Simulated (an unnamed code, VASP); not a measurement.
# Si7H18C7 (SiC wire along [111], 14 atoms a period, H-terminated) in two plane-wave programs

Wanted: the spread between two codes on one cell, functional and k mesh. Of the first pair: The structure shown is the start of the unnamed-code relaxation below; VASP solves that cell, so the two are compared at the walk's first step.

Program: the unnamed code. Level of theory: plane waves, with VASP 6.6.1 beside it; PBE. Results are calculated unless marked as measured.

### 1. The starting structure

The cell holds 32 atoms: 7 Si, 7 C and 18 H. Cell: a = 12.298 Å, b = 12.818 Å, c = 7.586 Å, α = 90.0°, β = 90.0°, γ = 90.0°. Vacuum lies along a and b. The structure's axis is c.

### 2. The unnamed code: relaxation, PBE

The unnamed code runs on its PAW soft_1 files.

The two programs are compared at the cell with which this relaxation starts, whose forces are those of its first step.

input.yaml reads:

```yaml
crystal:
  lattice:
    - [12.298, 0.0, 0.0]
    - [0.0, 12.818, 0.0]
    - [0.0, 0.0, 7.5863825372]
  atoms:
    - { symbol: Si, position: [0.374064886, 0.44312631, 0.0] }
    - { symbol: Si, position: [0.625904836, 0.44312631, 0.0] }
    - { symbol: C, position: [0.374064886, 0.44312631, 0.25] }
    - { symbol: C, position: [0.499984861, 0.652378243, 0.25] }
    - { symbol: C, position: [0.625904836, 0.44312631, 0.25] }
    - { symbol: H, position: [0.276467718, 0.636689437, 0.26874392] }
    - { symbol: H, position: [0.499984861, 0.265251989, 0.26874392] }
    - { symbol: H, position: [0.723502004, 0.636689437, 0.26874392] }
    - { symbol: H, position: [0.299705139, 0.401936338, 0.299210982] }
    - { symbol: H, position: [0.499984861, 0.734758187, 0.299210982] }
    - { symbol: H, position: [0.700264583, 0.401936338, 0.299210982] }
    - { symbol: Si, position: [0.374064886, 0.582627599, 0.333333333] }
    - { symbol: Si, position: [0.499984861, 0.373375666, 0.333333333] }
    - { symbol: Si, position: [0.625904836, 0.582627599, 0.333333333] }
    - { symbol: C, position: [0.374064886, 0.582627599, 0.583333333] }
    - { symbol: C, position: [0.499984861, 0.373375666, 0.583333333] }
    - { symbol: C, position: [0.625904836, 0.582627599, 0.583333333] }
    - { symbol: H, position: [0.299705139, 0.541437626, 0.632544315] }
    - { symbol: H, position: [0.374064886, 0.665007543, 0.632544315] }
    - { symbol: H, position: [0.425625114, 0.332185694, 0.632544315] }
    - { symbol: H, position: [0.574344609, 0.332185694, 0.632544315] }
    - { symbol: H, position: [0.625904836, 0.665007543, 0.632544315] }
    - { symbol: H, position: [0.700264583, 0.541437626, 0.632544315] }
    - { symbol: Si, position: [0.499984861, 0.512876955, 0.666666667] }
    - { symbol: C, position: [0.499984861, 0.512876955, 0.916666667] }
    - { symbol: H, position: [0.276467718, 0.497188149, 0.935410586] }
    - { symbol: H, position: [0.374064886, 0.335002633, 0.935410586] }
    - { symbol: H, position: [0.402387693, 0.706440081, 0.935410586] }
    - { symbol: H, position: [0.597582029, 0.706440081, 0.935410586] }
    - { symbol: H, position: [0.625904836, 0.335002633, 0.935410586] }
    - { symbol: H, position: [0.723502004, 0.497188149, 0.935410586] }
    - { symbol: Si, position: [0.499984861, 0.652378243, 0.0] }
kpoints:
  mp_grid: { grid: [1, 1, 11] }
scf:
  occupations: { method: fermi_dirac, width: 0.05 }
hamiltonian:
  xc: pbe
  pseudopotentials: { kind: paw, paw: { folder: soft_1 } }
relax:
  cell: { fix: [a, b, alpha, beta, gamma] }
  max_steps: 45
  f_tol: 0.03
```

Launch:

```
dft run input.yaml --threads 4 --pin off --max-ram 16384MiB --backend cpu --events-out ev --progress --plain --runs-dir out
```

Numbers of over 12 decimals in the logs are rounded to 6 here.

Log:

```text
Engine: dft, aarch64-unknown-linux-gnu
Pseudopotentials: kind: paw
Pseudopotential: Si, paw, valence charge 4, recommended cutoff 420 eV (normal), soft_1/Si.paw
Pseudopotential: C, paw, valence charge 4, recommended cutoff 420 eV (normal), soft_1/C.paw
Pseudopotential: H, paw, valence charge 1, recommended cutoff 420 eV (normal), soft_1/H.paw
Functional definition: PBE
  parameter kappa = 0.804
  parameter beta = 0.066725
  exchange = pbe_x(kappa = kappa, mu = beta*pi^2/3)
  correlation = pbe_c(beta = beta)
Crystal: 32 atoms, lattice volume = 1195.885 Å³
Basis set: ecut = 420 eV, 23367 PW (Γ), exchange–correlation on 180×180×108 points (8 copies of the dense FFT grid, shifted against one another)
Bands: 69, of which v1, the nominal top of the filled ones, is band 37 counted from 1 (36 counted from 0)
Symmetry: 2 space group operations
Space group: Pm (ITA 6), of the structure as read, at distance tolerance 1.1e-4 Å
k-points: 6 of 11 (time reversal used)
Non-local potential: Si, projectors of the file, l = 0: 2, l = 1: 2, l = 2: 1
Non-local potential: C, projectors of the file, l = 0: 2, l = 1: 2, l = 2: 1
Non-local potential: H, projectors of the file, l = 0: 2, l = 1: 1
PAW form: soft (Blöchl's): semilocal exchange-correlation on the pseudo side does not see the compensation charge
PAW one-centre angular grid: Si, 110 points (default); XC on 64 Gauss nodes
PAW one-centre angular grid: C, 110 points (default); XC on 64 Gauss nodes
PAW one-centre angular grid: H, 110 points (default); XC on 64 Gauss nodes
Initial density: superposition of atomic densities (neutral atoms: chi_scale 0, normalization atom)
Initial wavefunctions: pseudopotential atomic-orbital guess
Functional: x = pbe(κ = 0.804, μ = 0.219515), c = pbe(β = 0.066725)
SCF iter   1: F=—  HF=-6515.858115 eV  |F-HF|=—  |Δ(HF+E_count)|=         —  Δρ=6.31e-2  dr2=5.99e1  ethr=3.10e-3  ⟨swp⟩=9.2  Hψ=2582  notcnv=0  defer=70
preconditioner: auto → Resta (q_TF=auto, 1.716 Å⁻¹)  ε∞=1.5  [insulator: Δε(μ)=6.666 eV  Ē_g=13.428 eV  σ=0.050 eV  W_gap=1.00  n_scr=92 (ndim 8)  ℏωp=9.2 eV  f_vac=0.613  D(μ)=0.00/eV (n_scr^D=0)  ε∞_Penn≈1.5  vacuum switching on, ρ_ref=1.3e-2 e/Å³]
SCF iter   2: F=—  HF=-6498.292102 eV  |F-HF|=—  |Δ(HF+E_count)|=    1.76e1  Δρ=2.59e-2  dr2=5.62e0  ethr=3.10e-3  ⟨swp⟩=4.3  Hψ=992  notcnv=0  defer=162
SCF iter   3: F=—  HF=-6496.882786 eV  |F-HF|=—  |Δ(HF+E_count)|=    1.41e0  Δρ=9.61e-3  dr2=9.75e-1  ethr=3.10e-3  ⟨swp⟩=2.0  Hψ=660  notcnv=0  defer=162
SCF iter   4: F=—  HF=-6496.654707 eV  |F-HF|=—  |Δ(HF+E_count)|=   2.28e-1  Δρ=1.94e-3  dr2=7.35e-2  ethr=1.32e-3  ⟨swp⟩=5.0  Hψ=480  notcnv=0  defer=165
SCF iter   5: F=—  HF=-6496.638954 eV  |F-HF|=—  |Δ(HF+E_count)|=   1.58e-2  Δρ=7.24e-4  dr2=3.97e-3  ethr=9.93e-5  ⟨swp⟩=3.8  Hψ=637  notcnv=0  defer=156
SCF iter   6: F=—  HF=-6496.640385 eV  |F-HF|=—  |Δ(HF+E_count)|=   1.43e-3  Δρ=2.63e-4  dr2=1.23e-3  ethr=5.37e-6  ⟨swp⟩=2.0  Hψ=611  notcnv=0  defer=156
SCF iter   7: F=—  HF=-6496.640251 eV  |F-HF|=—  |Δ(HF+E_count)|=   1.34e-4  Δρ=5.70e-5  dr2=5.29e-5  ethr=1.66e-6  ⟨swp⟩=2.0  Hψ=465  notcnv=0  defer=156
SCF iter   8: F=—  HF=-6496.640394 eV  |F-HF|=—  |Δ(HF+E_count)|=   1.43e-4  Δρ=2.60e-5  dr2=1.43e-5  ethr=7.15e-8  ⟨swp⟩=2.0  Hψ=480  notcnv=0  defer=156
SCF iter   9: F=—  HF=-6496.640392 eV  |F-HF|=—  |Δ(HF+E_count)|=   2.24e-6  Δρ=9.04e-6  dr2=2.21e-6  ethr=1.94e-8  ⟨swp⟩=2.2  Hψ=442  notcnv=0  defer=156
SCF iter  10: F=-6496.640392 eV  HF=-6496.640392 eV  |F-HF|=2.51e-9  |Δ(HF+E_count)|=   3.73e-7  Δρ=1.76e-6  dr2=4.65e-8  ethr=1.35e-10  ⟨swp⟩=4.0  Hψ=1529  notcnv=0
SCF 1 converged in 10 iterations: F = -6496.640392 eV  dr2 = 4.65e-8
  greatest PAW one-centre occupation: 0.646 electrons in one spin orbital (limit 2), on the C atom at site 15 (counted from 0), in its partial waves of l = 0
relax step   1: F+E_penalty+E_count = -6496.64039165 eV  Δ(F+E_penalty+E_count) = +0.000e0 eV  max|allowed force component| = 6.554e-1 eV/Å  Δτ_max = 0.0000 Å  P = +0.016 GPa  Ω = 1195.885 Å³  fix = [a, b, alpha, beta, gamma]  reactions: a -0.136, b -0.137 GPa; alpha -0.001 GPa/rad  (10 SCF iters, dr2 threshold 1.00e-7 eV, accepted)
[...]
relax step   4: F+E_penalty+E_count = -6496.88198216 eV  Δ(F+E_penalty+E_count) = -1.553e-3 eV  max|allowed force component| = 2.832e-2 eV/Å  Δτ_max = 0.0066 Å  P = -0.012 GPa  Ω = 1219.716 Å³  energy of the carried Pulay correction = -6.183e-3 eV  fix = [a, b, alpha, beta, gamma]  reactions: a -0.016, b -0.019 GPa; alpha -0.000 GPa/rad  (6 SCF iters, dr2 threshold 2.71e-7 eV, accepted)
[...]
relax step   5: F+E_penalty+E_count = -6496.88961810 eV  Δ(F+E_penalty+E_count) = -7.636e-3 eV  max|allowed force component| = 2.852e-2 eV/Å  Δτ_max = 0.0000 Å  P = -0.004 GPa  Ω = 1219.716 Å³  fix = [a, b, alpha, beta, gamma]  reactions: a -0.013, b -0.016 GPa; alpha -0.000 GPa/rad  stress off target by 1.56e-2 GPa on what of the cell is left free  SCF on the basis re-selected at this cell (its energy is not comparable with the rows above)  (7 SCF iters)
basis re-selected at this cell: Δ(F+E_penalty+E_count) = -7.636e-3 eV, ΔP = +0.008 GPa vs the last step (what re-selecting the basis moved, of the pressure what is left beyond the Pulay correction that the steps carried, after the strain that the cell walked since its last selection, with what the two solves' SCF thresholds leave and, on support functions, any second-order correction that the steps lacked; it is no m [...]
SCF converged after 7 iterations
Free energy (F): -6496.889618 eV
Harris-Foulkes:  -6496.889618 eV  (|F-HF|=5.43e-10)
Internal energy: -6496.889618 eV  (E = F + TS)
E sigma→0 (E₀):  -6496.889618 eV
Fermi energy:    -1.767365 eV
--- Per-component energies (eV) ---
  E_band       = -641.846851
  E_kinetic    = 1159.882015
  E_local      = -11305.457960  (includes V_loc(G=0)·N_el)
  E_nonlocal   = 329.620905
  E_hartree    = 5104.377781
  E_xc         = -890.710190
  E_vxc        = -954.084007  (∫ρ·V_xc dr)
  E_paw        = -4293.334828  (= ΣΔE_a)
  E_vpaw       = -80.545913  (= ΣTr[D̂ρ^β])
  E_aug_tail   = -0.018037  (compensation charges beyond the density's cutoff)
  E_ewald      = 3398.750695
  E_smearing   = -0.000000  (= −TS)
  E_closure    = -0.000000  (closes the sum)
  Σ components = -6496.889618   (vs F -6496.889618, Δ=0.00e0)
--- Forces (eV/Å), atoms counted from 1 ---
  atom   1  Si    -0.00096461    -0.00049564    -0.00502061
  atom   2  Si     0.00096461    -0.00049564    -0.00502061
  atom   3  C      0.00738080     0.00362909    -0.00142489
  atom   4  C      0.00000000    -0.00838924    -0.00134038
  atom   5  C     -0.00738080     0.00362909    -0.00142489
  atom   6  H      0.00551994    -0.00325647     0.00147858
  atom   7  H      0.00000000     0.00635808     0.00147455
  atom   8  H     -0.00551994    -0.00325647     0.00147858
  atom   9  H      0.00133390     0.00093396    -0.00399326
  atom  10  H      0.00000000    -0.00160122    -0.00399885
  atom  11  H     -0.00133390     0.00093396    -0.00399326
  atom  12  Si    -0.00283320     0.00202532     0.00310108
  atom  13  Si     0.00000000    -0.00300582     0.00302480
  atom  14  Si     0.00283320     0.00202532     0.00310108
  atom  15  C      0.02323021    -0.01348009     0.01569338
  atom  16  C      0.00000000     0.02658266     0.01539750
  atom  17  C     -0.02323021    -0.01348009     0.01569338
  atom  18  H     -0.00424681    -0.00312732    -0.00189143
  atom  19  H      0.00063763     0.00526668    -0.00191330
  atom  20  H     -0.00487155    -0.00204603    -0.00184360
  atom  21  H      0.00487155    -0.00204603    -0.00184360
  atom  22  H     -0.00063763     0.00526668    -0.00191330
  atom  23  H      0.00424681    -0.00312732    -0.00189143
  atom  24  Si     0.00000000     0.00027838    -0.02851906
  atom  25  C      0.00000000    -0.00055090     0.01075084
  atom  26  H      0.00342009    -0.00291177    -0.00004434
  atom  27  H     -0.00075382     0.00437211    -0.00004595
  atom  28  H      0.00418302    -0.00157156    -0.00004518
  atom  29  H     -0.00418302    -0.00157156    -0.00004518
  atom  30  H      0.00075382     0.00437211    -0.00004595
  atom  31  H     -0.00342009    -0.00291177    -0.00004434
  atom  32  Si     0.00000000     0.00164922    -0.00488407
  max |Σ_I F_I| component: 6.28e-6 eV/Å
--- Stress (GPa, compression-positive) ---
       -0.012591       0.000000       0.000000
        0.000000      -0.016101       0.000254
        0.000000       0.000251       0.015644
  P = ⅓ Tr σ = -0.0043 GPa (-0.043 kbar)
--- Relaxed structure (4 steps of the walk, 4 accepted, 1 SCFs on fresh bases) ---
  F+E_penalty+E_count = -6496.88961810 eV   max|allowed force component| = 2.852e-2 eV/Å   (the final SCF, on the basis selected at the relaxed cell)
  cell:  # Å, volume = 1219.7160 Å³
    - [12.298, 0.0, 0.0]
    - [0.0, 12.818, 0]
    - [0.0, 0, 7.737559]
  atoms:
    - { symbol: Si, position: [0.375381, 0.443856, 0.00532847] }
    - { symbol: Si, position: [0.624589, 0.443856, 0.00532847] }
    - { symbol: C, position: [0.376614, 0.444534, 0.248812] }
    - { symbol: C, position: [0.499985, 0.649561, 0.248802] }
    - { symbol: C, position: [0.623356, 0.444534, 0.248812] }
    - { symbol: H, position: [0.274402, 0.637794, 0.272051] }
    - { symbol: H, position: [0.499985, 0.262973, 0.272117] }
    - { symbol: H, position: [0.725568, 0.637794, 0.272051] }
    - { symbol: H, position: [0.302709, 0.403611, 0.293262] }
    - { symbol: H, position: [0.499985, 0.731438, 0.293221] }
    - { symbol: H, position: [0.697260, 0.403611, 0.293262] }
    - { symbol: Si, position: [0.374349, 0.582491, 0.335974] }
    - { symbol: Si, position: [0.499985, 0.373708, 0.335994] }
    - { symbol: Si, position: [0.625621, 0.582491, 0.335974] }
    - { symbol: C, position: [0.376079, 0.581515, 0.579556] }
    - { symbol: C, position: [0.499985, 0.375613, 0.579572] }
    - { symbol: C, position: [0.623890, 0.581515, 0.579556] }
    - { symbol: H, position: [0.301388, 0.543481, 0.626564] }
    - { symbol: H, position: [0.373071, 0.662595, 0.626551] }
    - { symbol: H, position: [0.428300, 0.332586, 0.626595] }
    - { symbol: H, position: [0.571669, 0.332586, 0.626595] }
    - { symbol: H, position: [0.626898, 0.662595, 0.626551] }
    - { symbol: H, position: [0.698582, 0.543481, 0.626564] }
    - { symbol: Si, position: [0.499985, 0.512897, 0.669871] }
    - { symbol: C, position: [0.499985, 0.512871, 0.916952] }
    - { symbol: H, position: [0.274328, 0.496502, 0.940617] }
    - { symbol: H, position: [0.372408, 0.333550, 0.940639] }
    - { symbol: H, position: [0.401902, 0.708514, 0.940589] }
    - { symbol: H, position: [0.598068, 0.708514, 0.940589] }
    - { symbol: H, position: [0.627562, 0.333550, 0.940639] }
    - { symbol: H, position: [0.725642, 0.496502, 0.940617] }
    - { symbol: Si, position: [0.499985, 0.650943, 0.00532115] }
```

The job ended after 63 s (4 threads of Arm Neoverse V1, shared host; peak memory 2 GiB).

Reading the cycles: dr2 is the Hartree energy of the density residual (eV), the measure of convergence; HF is the Harris–Foulkes estimate of the energy, which meets the free energy F at convergence.

### 3. VASP: single point, PBE, start cell, pair 1

The same cell, functional, mesh and smearing now go to VASP, with its own data sets.

Lines of VASP's logs that name or quote its potential files are left out.

INCAR reads:

```
SYSTEM = Si7H18C7
PREC = Accurate
ENCUT = 520
EDIFF = 1E-06
NELM = 120
ISMEAR = -1
SIGMA = 0.05
LREAL = Auto
ALGO = Normal
GGA = PE
NBANDS = 60
LORBIT = 11
LWAVE = .FALSE.
LCHARG = .FALSE.
ISIF = 2
LASPH = .TRUE.
GGA_COMPAT = .FALSE.
EFERMI = MIDGAP
KPAR = 4
```

POSCAR reads:

```
Si7H18C7
1.0
   12.2980000000      0.0000000000      0.0000000000
    0.0000000000     12.8180000000      0.0000000000
    0.0000000000      0.0000000000      7.5863830000
Si C H
7 7 18
Direct
    0.3740648886      0.4431263068      0.0000000000
    0.6259048626      0.4431263068      0.0000000000
    0.3740648886      0.5826276330      0.3333332894
    0.4999848756      0.3733756436      0.3333332894
    0.6259048626      0.5826276330      0.3333332894
    0.4999848756      0.5128769699      0.6666665788
    0.4999848756      0.6523782181      0.0000000000
    0.3740648886      0.4431263068      0.2500000330
    0.4999848756      0.6523782181      0.2500000330
    0.6259048626      0.4431263068      0.2500000330
    0.3740648886      0.5826276330      0.5833333223
    0.4999848756      0.3733756436      0.5833333223
    0.6259048626      0.5826276330      0.5833333223
    0.4999848756      0.5128769699      0.9166666117
    0.2764677183      0.6366894211      0.2687438797
    0.4999848756      0.2652519894      0.2687438797
    0.7235020329      0.6366894211      0.2687438797
    0.2997051553      0.4019363395      0.2992109679
    0.4999848756      0.7347581526      0.2992109679
    0.7002645959      0.4019363395      0.2992109679
    0.2997051553      0.5414375878      0.6325442573
    0.3740648886      0.6650075675      0.6325442573
    0.4256251423      0.3321856764      0.6325442573
    0.5743446089      0.3321856764      0.6325442573
    0.6259048626      0.6650075675      0.6325442573
    0.7002645959      0.5414375878      0.6325442573
    0.2764677183      0.4971881729      0.9354105903
    0.3740648886      0.3350026525      0.9354105903
    0.4023877053      0.7064400843      0.9354105903
    0.5975820459      0.7064400843      0.9354105903
    0.6259048626      0.3350026525      0.9354105903
    0.7235020329      0.4971881729      0.9354105903
```

KPOINTS reads:

```
Automatic mesh
0
Gamma
1 1 11
0 0 0
```

PAW data sets: Si, C and H (PBE family, release 64).

Launch:

```
mpirun -np 4 vasp_std
```

Log:

```text
[banner, memory and clock lines left out]
running    4 mpi-ranks, on    1 nodes
[...]
LDA part: xc-table for (Slater+PW92), standard interpolation
 POSCAR, INCAR and KPOINTS ok, starting setup
[...]
entering main loop
       N       E                     dE             d eps       ncg     rms          rms(c)
DAV:   1     0.470262715701E+03    0.47026E+03   -0.23208E+04   720   0.869E+02
DAV:   2    -0.812427745656E+02   -0.55151E+03   -0.52746E+03  1068   0.187E+02
DAV:   3    -0.180221706267E+03   -0.98979E+02   -0.98210E+02   920   0.808E+01
DAV:   4    -0.186755227252E+03   -0.65335E+01   -0.65166E+01  1040   0.251E+01
[...]
DAV:  21    -0.167166598048E+03   -0.13177E-04   -0.13753E-06   816   0.321E-03    0.975E-04
DAV:  22    -0.167166601200E+03   -0.31519E-05   -0.59469E-07   640   0.204E-03    0.454E-04
DAV:  23    -0.167166601696E+03   -0.49632E-06   -0.85384E-08   768   0.908E-04
   1 F= -.16716660E+03 E0= -.16716660E+03  d E =-.786466E-20
```

From OUTCAR (step 3):

```text
  Total       -1.3310660     -1.2688212      2.1336384      0.0000000      0.0077217      0.0000000
  in kB       -1.7832845     -1.6998927      2.8585242      0.0000000      0.0103450      0.0000000
  external PRESSURE =      -0.2082177 kB  Pullay stress =       0.0000000 kB

 POSITION                                       TOTAL-FORCE (eV/Angst)
 -----------------------------------------------------------------------------------
      4.60025      5.67999      0.00000         0.525871      0.312943      0.645361
      7.69738      5.67999      0.00000        -0.525871      0.312943      0.645361
      4.60025      7.46812      2.52879         0.221500     -0.116898      0.527182
      6.14881      4.78593      2.52879         0.000000      0.263423      0.528604
      7.69738      7.46812      2.52879        -0.221500     -0.116898      0.527182
      6.14881      6.57406      5.05759         0.000000      0.008119      0.295822
      6.14881      8.36218      0.00000         0.000000     -0.597006      0.646875
      4.60025      5.67999      1.89660        -0.002213     -0.012087     -0.140045
      6.14881      8.36218      1.89660         0.000000     -0.006848     -0.138913
      7.69738      5.67999      1.89660         0.002213     -0.012087     -0.140045
      4.60025      7.46812      4.42539        -0.041560      0.023357     -0.119384
      6.14881      4.78593      4.42539         0.000000     -0.064303     -0.126224
      7.69738      7.46812      4.42539         0.041560      0.023357     -0.119384
      6.14881      6.57406      6.95418         0.000000     -0.010125      0.149786
[...]
-----------------------------------------------------------------------------------
    total drift:                               -0.000001     -0.015842     -0.011605

  FREE ENERGIE OF THE ION-ELECTRON SYSTEM (eV)
  ---------------------------------------------------
  free  energy   TOTEN  =      -167.1666016964 eV

  energy  without entropy=     -167.1666016964  energy(sigma->0) =     -167.16660170

[... 3 further parts left out ...]
[key lines of the parts left out:]
E-fermi :  -1.8151
```

### 4. Side by side

Known differences besides the potentials themselves: the cutoff is 420 eV in the unnamed code and 520 eV in VASP (PREC = Accurate, projectors in real space). Total energies have different zeros and are not compared.

Forces on 10 of the 32 atoms, those with the largest forces and the largest differences (eV/Å; atoms numbered as in POSCAR):

| atom | unnamed code x, y, z | VASP x, y, z |
| --- | --- | --- |
| Si1 | 0.540, 0.316, 0.654 | 0.526, 0.313, 0.645 |
| Si2 | -0.540, 0.316, 0.654 | -0.526, 0.313, 0.645 |
| Si7 | 0.000, -0.613, 0.655 | 0.000, -0.597, 0.647 |
| C11 | -0.067, 0.036, -0.099 | -0.042, 0.023, -0.119 |
| C12 | 0.000, -0.082, -0.101 | 0.000, -0.064, -0.126 |
| C13 | 0.067, 0.036, -0.099 | 0.042, 0.023, -0.119 |
| H21 | 0.445, 0.412, -0.157 | 0.425, 0.400, -0.149 |
| H22 | -0.134, -0.591, -0.157 | -0.133, -0.567, -0.149 |
| H25 | 0.134, -0.591, -0.157 | 0.133, -0.567, -0.149 |
| H26 | -0.445, 0.412, -0.157 | -0.425, 0.400, -0.149 |

The forces differ by 12 meV/Å r.m.s., which is 3.9 % of the r.m.s. force of 0.304 eV/Å (both taken over all components).

### 5. The unnamed code: relaxation, PBE

This run makes the geometry at which the two programs are then compared. The cell compared in this pair holds 1219.72 Å³, against 1195.89 Å³ for the pair before.

The structure compared here is the end of the unnamed-code relaxation.

This is the run of step 2 again, met here at its other cell.

(Part 1 of 2 ends here.)

[Lines on the potential files, build, host, timing and source positions are cut from VASP's logs without a mark.]

[Logs are printed without paths, hosts, clocks, repeated set-up lines and the standing remarks that a program may print on its own settings, such as how far it seeks lower states.]

[Hosts, paths, dates, database ids (printed as entryN), source tags and the programs' standing remarks are cut or masked in the printed files.]

[VASP runs that did not converge can be left out without a line of their own.]
